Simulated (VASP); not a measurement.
Band gaps of CdAs2 (space group I4_122) from VASP (PAW), without and with spin-orbit coupling. Semilocal levels are at their own relaxed cell, hybrids and mBJ at PBE's; 0.00 means no gap at that level.

The cell of the PBEsol run:

```
CdAs2
1.0
   -3.97797     3.97797     2.32965
    3.97797    -3.97797     2.32965
    3.97797     3.97797    -2.32965
Cd As
2 4
Cartesian
  0.00000   3.97797   1.16482
  0.00000   0.00000   0.00000
  3.51445   1.98898   0.58241
  1.98898   3.51445  -0.58241
  0.46352   1.98898   2.91206
  1.98898   0.46352   1.74724
```

```tsv
level	gap without SOC (eV)	gap with SOC (eV)	shift (eV)
PBEsol	0.28	?	?
```

Question: What belongs in the gaps?

Answer: 
- PBEsol, gap with SOC (eV): 0.28
- PBEsol, shift (eV): -0.00 (a very slight fall, from 0.281 to 0.278)

Only levels that ran to the end are used. Left out are those held back, those with too coarse a band path, GW runs whose mesh misses a band edge, hybrids' fits of cells that aren't cubic and levels without matching references; a question may draw on a part of the rest.

The structure comes from a computed database's CdAs2 entry (I4_122); how it stands against other phases isn't given here. It was relaxed first. Symmetry was kept, so distortions that lower it aren't found.
